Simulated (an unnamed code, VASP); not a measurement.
# LaSI in VASP and in the unnamed code

The input INCAR:

```
PREC = Accurate
ENCUT = 520
EDIFF = 1E-6
ISMEAR = 0
SIGMA = 0.02
LREAL = False
LASPH = True
NELM = 80
ALGO = Normal
ISIF = 2
LWAVE = False
LCHARG = False
LDIPOL = True
IDIPOL = 3
DIPOL = 0.5 0.5 0.500
GGA = PE
IVDW = 12
NBANDS = 19
```

KPOINTS

```
Automatic mesh
0
Gamma
  6 6 1
```

The input POSCAR:

```
LaSI
1.0
    4.4283471340      0.0000000000      0.0000000000
   -2.2141735670      3.8350611148      0.0000000000
    0.0000000000      0.0000000000     32.0000000000
La S I
1 1 1
Direct
    0.0000000000      0.0000000000      0.5109402237
    0.3333333333      0.6666666667      0.5445094078
    0.6666666667      0.3333333333      0.4445503685
```

Input for the unnamed code:

```yaml
crystal:
  lattice:
    - [4.428347134, 0.0, 0.0]
    - [-2.214173567, 3.8350611148, 0.0]
    - [0.0, 0.0, 32.0]
  atoms:
    - { symbol: La, position: [0.0, 0.0, 0.5109402237] }
    - { symbol: S, position: [0.3333333333, 0.6666666667, 0.5445094078] }
    - { symbol: I, position: [0.6666666667, 0.3333333333, 0.4445503685] }
  periodic: [true, true, false]
basis:
  ecutwfc: 420
kpoints:
  mp_grid: { grid: [6, 6, 1] }
  band_path:
    path:
      - [0, 0, 0]
      - [0.5, 0, 0]
      - [0.3333333333333, 0.3333333333333, 0]
      - [0, 0, 0]
    npoints: 16
hamiltonian:
  xc: pbe
  dispersion: d3bj
scf:
  occupations: { method: gaussian, width: 0.02 }
output:
  forces: true
  stress: true
  eigenvalues: true
  hubbard: { sites: [{ species: La, l: f }] }
  populations: true
  dos: { projected: true, de: 0.02, nscf_kmesh: { grid: [12, 12, 1] } }
  bader: true
  write_density: true
  write_potential: true
  elf: true
  volumetric_format: npy
```

Alike in both runs: task single point; functional PBE; dispersion D3(BJ); k mesh 6 × 6 × 1; occupations gaussian, width 0.02 eV; no spin polarisation.

|  | VASP | unnamed code |
| --- | --- | --- |
| version | VASP 6.6.1 | unnamed code |
| potentials or method | VASP PAW PBE potentials, release 64 (La, S, I) | scalar-relativistic, plane waves, PAW |
| plane-wave cutoff (eV) | 520 | 420 |
| valence electrons in the cell | 24 | 34 |

|  | VASP | unnamed code | unnamed code less VASP |
| --- | --- | --- | --- |
| gap on the k mesh at the Fermi level (eV) | 3.36 | 3.33 | -0.021 |
| least direct gap on the mesh (eV) | 3.51 | 3.48 | -0.023 |
| dispersion energy (meV/atom) | -205.5 | -205.5 | +0.05 |

The two sets of potentials don't hold the same shells in valence. The unnamed code warned: «xc_potential_rough_in_thin_density».

Caveats: spin-orbit coupling is left out, which moves the levels of the heavy elements.

Run times:

- unnamed code: 43 s of wall time on 2 threads of an Arm Neoverse V1, started by `dft run input.yaml --threads 2 --pin off --max-ram 4096MiB --backend cpu --events-out ev --progress --plain --runs-dir out`.

Each time is that of a single run on a shared host, so it is rough. A time includes anything else that the run computed. The unnamed code was a development build.
